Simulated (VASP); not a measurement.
Data:

```
Os
1.0
    1.35985    -2.35534     0.00000
    1.35985     2.35534     0.00000
    0.00000     0.00000     4.28714
Os
2
Cartesian
  1.35985   0.78511   1.07179
  1.35985  -0.78511   3.21536
```

Calculation: LDA (Ceperley-Alder, Perdew-Zunger), VASP's LDA PAW potentials (set 64) (plane waves; VASP). Settings: 480 eV cut-off, 18×18×10 Γ-centred mesh, first-order Methfessel-Paxton smearing of 0.10 eV, potentials Os.

Each row applies one change to this cell, which was relaxed at other settings and keeps the small stress of the first row; at a fixed cut-off the stress holds a Pulay part, so it need not integrate to ΔE exactly. Stress is in GPa, positive when the cell is compressed.

```
change                                 ΔE (meV/atom)    σxx    σyy   σzz  largest shear component, with its sign (GPa)  largest force (eV/Å)
-------------------------------------  -------------  -----  -----  ----  --------------------------------------------  --------------------
none                                             0.0  -0.68  -0.68  1.35                                          0.00                 0.000
atom 2 (Os) moved by 0.020 Å along x             1.0  -0.68  -0.66  1.40                                         -0.20                 0.207
atom 2 (Os) moved by -0.020 Å along x            1.0  -0.68  -0.66  1.40                                          0.20                 0.207
atom 2 (Os) moved by 0.040 Å along x             4.2  -0.65  -0.59  1.55                                         -0.39                 0.414
atom 2 (Os) moved by -0.040 Å along x            4.2  -0.65  -0.59  1.55                                          0.39                 0.414
atom 2 (Os) moved by 0.070 Å along x            12.7  -0.56  -0.39  1.95                                         -0.78                 0.716
atom 2 (Os) moved by -0.070 Å along x           12.7  -0.56  -0.39  1.95                                          0.78                 0.716
atom 2 (Os) moved by 0.100 Å along x            25.6  -0.38  -0.11  2.59                                         -1.43                 0.993
atom 2 (Os) moved by -0.100 Å along x           25.6  -0.38  -0.11  2.59                                          1.43                 0.993
atom 2 (Os) moved by 0.140 Å along x            48.8  -0.13   0.30  3.88                                         -2.50                 1.340
atom 2 (Os) moved by -0.140 Å along x           48.8  -0.13   0.30  3.88                                          2.50                 1.340
atom 2 (Os) moved by 0.180 Å along x            79.2   0.02   0.77  5.83                                         -3.32                 1.723
atom 2 (Os) moved by -0.180 Å along x           79.2   0.02   0.77  5.83                                          3.32                 1.723
```

Failed runs are left out, and for metals the shear rows, which the mesh's noise covers.

The compound is Os in the hcp structure.
